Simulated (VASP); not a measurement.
OSZICAR of a VASP run on PbI₂ (1T layered):

File OSZICAR:
```
       N       E                     dE             d eps       ncg     rms          rms(c)
DAV:   1     0.225606306275E+03    0.22561E+03   -0.11111E+04   864   0.124E+03
DAV:   2     0.112902230140E+02   -0.21432E+03   -0.20816E+03  1046   0.309E+02
DAV:   3    -0.822021746184E+01   -0.19510E+02   -0.19364E+02  1086   0.103E+02
DAV:   4    -0.884256270468E+01   -0.62235E+00   -0.62169E+00  1176   0.243E+01
DAV:   5    -0.885156322010E+01   -0.90005E-02   -0.89999E-02  1058   0.250E+00    0.314E+00
DAV:   6    -0.862402141024E+01    0.22754E+00   -0.57540E-01  1076   0.525E+00    0.213E+00
DAV:   7    -0.861636123518E+01    0.76602E-02   -0.21728E-01  1058   0.238E+00    0.111E+00
DAV:   8    -0.861940287118E+01   -0.30416E-02   -0.27266E-02   906   0.157E+00    0.225E-01
DAV:   9    -0.861937716386E+01    0.25707E-04   -0.42446E-03   920   0.515E-01    0.934E-02
DAV:  10    -0.861954109828E+01   -0.16393E-03   -0.50436E-04   950   0.180E-01    0.337E-02
DAV:  11    -0.861957573844E+01   -0.34640E-04   -0.78504E-05   940   0.529E-02    0.140E-02
DAV:  12    -0.861957527870E+01    0.45974E-06   -0.16406E-05  1042   0.239E-02    0.595E-03
DAV:  13    -0.861957556457E+01   -0.28588E-06   -0.18264E-06   944   0.764E-03    0.432E-03
DAV:  14    -0.861957554953E+01    0.15050E-07   -0.30183E-07   750   0.359E-03
   1 F= -.86195755E+01 E0= -.86195755E+01  d E =-.160160E-16
```

Question: Which electronic solver shows in the log?

Answer: It is blocked Davidson (ALGO = Normal, or the opening steps of other solvers). The INCAR had ALGO = Normal.

Question: Can the final energy be trusted as converged?

Answer: Self-consistency was reached. It stopped with EDIFF = 1E-7, NELM = 100 (PBE GGA, plane waves, VASP's PBE PAW potentials (set 64)). Without a dispersion term in the relaxation, distances and binding between the weakly bound layers, chains or molecules are unreliable, and so is what depends on them.

The compound is PbI2 in the 1T layered structure. This cell was strained or had an atom moved on purpose.
